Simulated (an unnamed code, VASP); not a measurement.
# CdSe in two plane-wave programs

Aim: how closely do two programs agree when they are given the same cell, functional and k mesh? The cell is taken from a series of runs on this material, whose earlier steps may have relaxed, scaled, displaced or heated it; both programs get it as it stands.

Method: plane waves, with VASP 6.6.1 beside it; PBEsol, in the unnamed code.

### 1. Set-up

The structure is hexagonal, space group P6_3mc (No. 186). Conventional cell: a = 4.300 Å, b = 4.300 Å, c = 7.010 Å, α = 90.00°, β = 90.00°, γ = 120.00°. Nearest to Cd lie 4 Se at 2.63 Å. Nearest to Se lie 4 Cd at 2.63 Å. Farther neighbours and most contacts between anions are not listed.

As a file:

```cif
data_structure
_symmetry_space_group_name_H-M 'P 1'
_symmetry_Int_Tables_number 1
_cell_length_a 4.3000
_cell_length_b 4.3000
_cell_length_c 7.0100
_cell_angle_alpha 90.000
_cell_angle_beta 90.000
_cell_angle_gamma 120.000
_cell_volume 112.25
loop_
_atom_site_label
_atom_site_type_symbol
_atom_site_fract_x
_atom_site_fract_y
_atom_site_fract_z
_atom_site_occupancy
Cd1 Cd 0.33333 0.66667 0.00000 1
Cd2 Cd 0.66667 0.33333 0.50000 1
Se3 Se 0.66667 0.33333 0.12458 1
Se4 Se 0.33333 0.66667 0.62458 1
```

### 2. VASP: relaxation of cell and atoms, PBEsol

The relaxed volume is the usual yardstick between codes: in a stiff, nearly cubic crystal its relative difference is about their pressure difference at one cell divided by the bulk modulus.

Lines of VASP's logs that name or quote its potential files are left out.

Input file INCAR:

```
SYSTEM = CdSe
PREC = Accurate
ENCUT = 500
EDIFF = 1E-07
NELM = 120
ISMEAR = -1
SIGMA = 0.02
LREAL = .FALSE.
ALGO = Normal
GGA = PS
NBANDS = 24
LORBIT = 11
LWAVE = .FALSE.
LCHARG = .FALSE.
ISIF = 3
IBRION = 2
NSW = 80
EDIFFG = -0.005
LASPH = .TRUE.
GGA_COMPAT = .FALSE.
NELMIN = 4
EFERMI = MIDGAP
KPAR = 2
```

Input file POSCAR:

```
CdSe
1.0
    4.3000000000      0.0000000000      0.0000000000
   -2.1500000000      3.7239092400      0.0000000000
    0.0000000000      0.0000000000      7.0100000000
Cd Se
2 2
Direct
    0.3333333300      0.6666666700      0.0000000000
    0.6666666700      0.3333333300      0.5000000000
    0.6666666700      0.3333333300      0.1245763000
    0.3333333300      0.6666666700      0.6245763000
```

Input file KPOINTS:

```
Automatic mesh
0
Gamma
8 8 4
0 0 0
```

Potentials, in the order of the species: Cd and Se (PBE family, release 64).

On the command line:

```sh
$ mpirun -np 2 vasp_std
```

Numbers of over 12 decimals in the logs are rounded to 6 here.

The log of the run:

```text
[banner, memory and clock lines left out]
running    2 mpi-ranks, on    1 nodes
 distrk:  each k-point on    1 cores,    2 groups
 distr:  one band on    1 cores,    1 groups

 POSCAR found type information on POSCAR CdSe
 POSCAR found :  2 types and       4 ions
|                                                                             |
|               ----> ADVICE to this user running VASP <----                  |
|                                                                             |
|     You enforced a specific xc type in the INCAR file but a different       |
|     [... a line on the potential file left out ...]
|     I HOPE YOU KNOW WHAT YOU ARE DOING!                                     |
|                                                                             |

 LDA part: xc-table for (Slater+PW92), standard interpolation
 POSCAR, INCAR and KPOINTS ok, starting setup
 FFT: planning ... GRIDC
 FFT: planning ... GRID_SOFT
 FFT: planning ... GRID
 WAVECAR not read
 entering main loop
       N       E                     dE             d eps       ncg     rms          rms(c)
DAV:   1     0.233731511800E+03    0.23373E+03   -0.16956E+04  1440   0.131E+03
DAV:   2    -0.164701255320E+01   -0.23538E+03   -0.22904E+03  1672   0.323E+02
DAV:   3    -0.130287371413E+02   -0.11382E+02   -0.11347E+02  1752   0.723E+01
DAV:   4    -0.131087656135E+02   -0.80028E-01   -0.80017E-01  1584   0.592E+00
DAV:   5    -0.131093713740E+02   -0.60576E-03   -0.60573E-03  1808   0.469E-01    0.848E+00
DAV:   6    -0.123907974198E+02    0.71857E+00   -0.15300E+00  1864   0.131E+01    0.675E+00
DAV:   7    -0.123545839623E+02    0.36213E-01   -0.52048E-01  1664   0.392E+00    0.283E+00
DAV:   8    -0.123507031415E+02    0.38808E-02   -0.59213E-02  1552   0.264E+00    0.355E-01
DAV:   9    -0.123500707506E+02    0.63239E-03   -0.83629E-03  1792   0.114E+00    0.109E-01
DAV:  10    -0.123501025400E+02   -0.31789E-04   -0.79172E-04  1536   0.312E-01    0.625E-02
DAV:  11    -0.123501664490E+02   -0.63909E-04   -0.18769E-04  1624   0.989E-02    0.250E-02
DAV:  12    -0.123501503508E+02    0.16098E-04   -0.79650E-05  1792   0.981E-02    0.852E-03
DAV:  13    -0.123501531930E+02   -0.28422E-05   -0.13323E-05  1632   0.183E-02    0.873E-03
DAV:  14    -0.123501521241E+02    0.10689E-05   -0.30864E-06  1680   0.137E-02    0.346E-03
DAV:  15    -0.123501522220E+02   -0.97922E-07   -0.32233E-07  1592   0.351E-03
   1 F= -.12350152E+02 E0= -.12350152E+02  d E =-.123502E+02
 curvature:   0.00 expect dE= 0.000E+00 dE for cont linesearch  0.000E+00
 trial: gam= 0.00000 g(F)=  0.547E-04 g(S)=  0.408E-02 ort = 0.000E+00 (trialstep = 0.100E+01)
 search vector abs. value=  0.413E-02
 bond charge predicted
       N       E                     dE             d eps       ncg     rms          rms(c)
DAV:   1    -0.123995282406E+02   -0.49376E-01   -0.10592E+00  1544   0.104E+01    0.164E+00
DAV:   2    -0.123568282456E+02    0.42700E-01   -0.11472E-01  1512   0.408E+00    0.563E-01
DAV:   3    -0.123524049001E+02    0.44233E-02   -0.11215E-02  1608   0.867E-01    0.492E-01
DAV:   4    -0.123516080519E+02    0.79685E-03   -0.11257E-03  1488   0.203E-01    0.820E-02
DAV:   5    -0.123515300412E+02    0.78011E-04   -0.31990E-04  1776   0.202E-01    0.266E-02
DAV:   6    -0.123515313652E+02   -0.13240E-05   -0.38457E-05  1504   0.532E-02    0.860E-03
DAV:   7    -0.123515317922E+02   -0.42700E-06   -0.11052E-06  1768   0.616E-03    0.234E-03
DAV:   8    -0.123515319043E+02   -0.11211E-06   -0.15430E-07  1256   0.393E-03    0.580E-04
DAV:   9    -0.123515319394E+02   -0.35027E-07   -0.30759E-08  1232   0.113E-03
   2 F= -.12351532E+02 E0= -.12351532E+02  d E =-.137972E-02
 trial-energy change:   -0.001380  1 .order   -0.001393   -0.004132    0.001347
 step:   0.7515(harm=  0.7542)  dis= 0.00061  next Energy=   -12.351699 (dE=-0.155E-02)
 bond charge predicted
       N       E                     dE             d eps       ncg     rms          rms(c)
DAV:   1    -0.123546738330E+02   -0.31419E-02   -0.65157E-02  1552   0.256E+00    0.396E-01
DAV:   2    -0.123520017474E+02    0.26721E-02   -0.72924E-03  1512   0.103E+00    0.134E-01
DAV:   3    -0.123517365439E+02    0.26520E-03   -0.71878E-04  1584   0.216E-01    0.116E-01
DAV:   4    -0.123517010408E+02    0.35503E-04   -0.67554E-05  1504   0.540E-02    0.177E-02
DAV:   5    -0.123516980662E+02    0.29747E-05   -0.21089E-05  1760   0.526E-02    0.811E-03
DAV:   6    -0.123516987477E+02   -0.68158E-06   -0.25067E-06  1536   0.137E-02    0.225E-03
DAV:   7    -0.123516986981E+02    0.49634E-07   -0.63653E-08  1008   0.153E-03
   3 F= -.12351699E+02 E0= -.12351699E+02  d E =-.154648E-02
 curvature:  -0.38 expect dE=-0.209E-05 dE for cont linesearch -0.154E-07
 trial: gam=-0.00180 g(F)=  0.218E-05 g(S)=  0.337E-05 ort = 0.130E-04 (trialstep = 0.950E+00)
 search vector abs. value=  0.552E-05
 reached required accuracy - stopping structural energy minimisation
```

OUTCAR, selected parts (step 2):

```text
ion  position               nearest neighbor table
   1  0.333  0.667  0.000-   4 2.63   3 2.63   3 2.63   3 2.63
   2  0.667  0.333  0.500-   3 2.63   4 2.63   4 2.63   4 2.63
   3  0.667  0.333  0.125-   2 2.63   1 2.63   1 2.63   1 2.63
   4  0.333  0.667  0.625-   1 2.63   2 2.63   2 2.63   2 2.63

  LATTYP: Found a hexagonal cell.
 ALAT       =     4.3000000000
 C/A-ratio  =     1.6302325581

 Subroutine GETGRP returns: Found 12 space group operations
 (whereof  6 operations were pure point group operations)

The static configuration has the point symmetry C_3v.
 The point group associated with its full space group is C_6v.

 Found     30 irreducible k-points:

   k-points           NKPTS =     30   k-points in BZ     NKDIM =     30   number of bands    NBANDS=     24

   dimension x,y,z NGX =    32 NGY =   32 NGZ =   54
   dimension x,y,z NGXF=    64 NGYF=   64 NGZF=  108

   ENCUT  =  500.0 eV  36.75 Ry    6.06 a.u.   7.84  7.84 12.78*2*pi/ulx,y,z

   NELECT =      36.0000    total number of electrons

 k-points in reciprocal lattice and weights: Automatic mesh
   0.00000000  0.00000000  0.00000000       0.004
   0.12500000 -0.00000000  0.00000000       0.023
   0.25000000 -0.00000000  0.00000000       0.023
   0.37500000 -0.00000000  0.00000000       0.023
   0.50000000 -0.00000000  0.00000000       0.012
   0.12500000  0.12500000  0.00000000       0.023
   0.25000000  0.12500000  0.00000000       0.047
   0.37500000  0.12500000  0.00000000       0.047
   0.25000000  0.25000000  0.00000000       0.023
[...]
0.25000000  0.25000000  0.50000000       0.023
   0.37500000  0.25000000  0.50000000       0.023

 average (electrostatic) potential at core
       1 -39.9277       2 -39.9277       3 -56.4635       4 -56.4635

 E-fermi :   1.0357

 k-point     1 :       0.0000    0.0000    0.0000
  band No.  band energies     occupation
    ...
     14      -0.0016      2.00000
     15      -0.0016      2.00000
     16       0.7140      2.00000
     17       0.7652      2.00000
     18       0.7652      2.00000
     19       1.2913      0.00001
     20       2.8581      0.00000
     21       6.5430      0.00000
     22       6.5430      0.00000
     23       6.8224      0.00000
    ...

 k-point     2 :       0.1250   -0.0000    0.0000
  band No.  band energies     occupation
    ...
     14      -0.6833      2.00000
     15      -0.2792      2.00000
     16      -0.1957      2.00000
     17       0.5989      2.00000
     18       0.6522      2.00000
     19       2.2926      0.00000
     20       3.5181      0.00000
     21       6.0761      0.00000
     22       6.7732      0.00000
     23       6.9939      0.00000
    ...

 k-point     3 :       0.2500   -0.0000    0.0000
  band No.  band energies     occupation
    ...
     14      -1.7712      2.00000
     15      -1.3988      2.00000
     16      -0.6045      2.00000
     17       0.2424      2.00000
     18       0.3778      2.00000
     19       3.2543      0.00000
     20       4.1486      0.00000
     21       5.8134      0.00000
     22       6.5734      0.00000
     23       7.1238      0.00000
    ...

  Total       -0.0082595     -0.0082595      0.0119608      0.0000000      0.0000000      0.0000000
  in kB       -0.1168379     -0.1168379      0.1691956      0.0000000      0.0000000      0.0000000
  external PRESSURE =      -0.0214934 kB  Pullay stress =       0.0000000 kB

  energy-cutoff  :      500.00
  volume of cell :      113.26
      direct lattice vectors                 reciprocal lattice vectors
     4.311263675  0.000000000  0.000000000     0.231950555  0.133916715  0.000000000
    -2.155631837  3.733663869 -0.000000000     0.000000000  0.267833430  0.000000000
     0.000000000  0.000000000  7.036277627    -0.000000000  0.000000000  0.142120600

 POSITION                                       TOTAL-FORCE (eV/Angst)
 -----------------------------------------------------------------------------------
     -0.00000      2.48911      0.00061         0.000000      0.000000      0.003361
      2.15563      1.24455      3.51875        -0.000000      0.000000      0.003361
      2.15563      1.24455      0.87594        -0.000000      0.000000     -0.003361
     -0.00000      2.48911      4.39408         0.000000     -0.000000     -0.003361
 -----------------------------------------------------------------------------------
    total drift:                               -0.000013      0.000008      0.000388

  FREE ENERGIE OF THE ION-ELECTRON SYSTEM (eV)
  ---------------------------------------------------
  free  energy   TOTEN  =       -12.3516986981 eV

  energy  without entropy=      -12.3516986856  energy(sigma->0) =      -12.35169869

 reached required accuracy - stopping structural energy minimisation

 total charge
# of ion       s       p       d       tot
------------------------------------------
    1        0.446   0.314   9.550  10.310
    2        0.446   0.314   9.550  10.310
    3        1.445   2.375   0.022   3.843
    4        1.445   2.375   0.022   3.843
--------------------------------------------------
tot          3.784   5.378  19.145  28.307

[... 3 further parts left out ...]
```

CONTCAR:

```
CdSe
   1.00000000000000
     4.3112636749445992    0.0000000000000000    0.0000000000000000
    -2.1556318374722996    3.7336638686712811   -0.0000000000000000
     0.0000000000000000    0.0000000000000000    7.0362776269759690
  Cd              Se
     2     2
Direct
     0.3333333300000021    0.6666666699999979    0.0000872348511879
     0.6666666699999979    0.3333333300000021    0.5000872348511880
     0.6666666699999979    0.3333333300000021    0.1244890651488132
     0.3333333300000021    0.6666666699999979    0.6244890651488131
```

(Continued in part 2 of 2.)

[Lines on the potential files, build, host, timing and source positions are cut from VASP's logs without a mark.]

[Logs are printed without paths, hosts, clocks, repeated set-up lines and the standing remarks that a program may print on its own settings, such as how far it seeks lower states.]

[Hosts, paths, dates, database ids (printed as entryN), source tags and the programs' standing remarks are cut or masked in the printed files.]

[VASP runs that did not converge can be left out without a line of their own.]
